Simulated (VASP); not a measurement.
Cost and result of VASP (PAW) for the band gap of ZrS2 (1T layered). Gaps are without spin-orbit coupling. Each level names its cell: its own relaxed one, PBE's, or the starting one. The two PBE relaxations differ along the soft layer axis: c is 6.55 Å in the row "own cell" and 6.45 Å in the rows "PBE cell", so the gaps aren't at quite the same geometry. A gap is the smallest over the k-mesh and a band path; hybrids may have named points in place of the path, and GW has the mesh alone. The cost counts the self-consistent run with its band path or extra points (for GW, with the PBE run and the diagonalisation ahead of it), each on the mesh and cut-off of its row, so the ratios hold those differences too. With PBE it took about 50 core-seconds. The timings are rough (shared machines, no repeats); factors under 2 mean little.

Without a dispersion term in the relaxation, distances and binding between the weakly bound layers, chains or molecules are unreliable, and so is what depends on them. mBJ is a potential without an energy functional, so only the levels count.

```
level                  k-mesh  cut-off (eV)  band gap (eV)         cost over PBE
---------------------  ------  ------------  -------------  --------------------
PBE (own cell)          9×9×5           520           1.11             reference
mBJ (TB09) (PBE cell)   6×6×4           520           1.78  within a factor of 2
HSE06 (PBE cell)        6×6×4           520              …                     …
```

### Question
Some entries are withheld; supply them.

### Answer

- HSE06 (PBE cell), band gap (eV): 1.94
- HSE06 (PBE cell), cost over PBE: about 30 times

Left out are levels that failed, ran on another kind of processor or have no fit band path; at most nine are shown.

The compound is ZrS2 in the 1T layered structure.
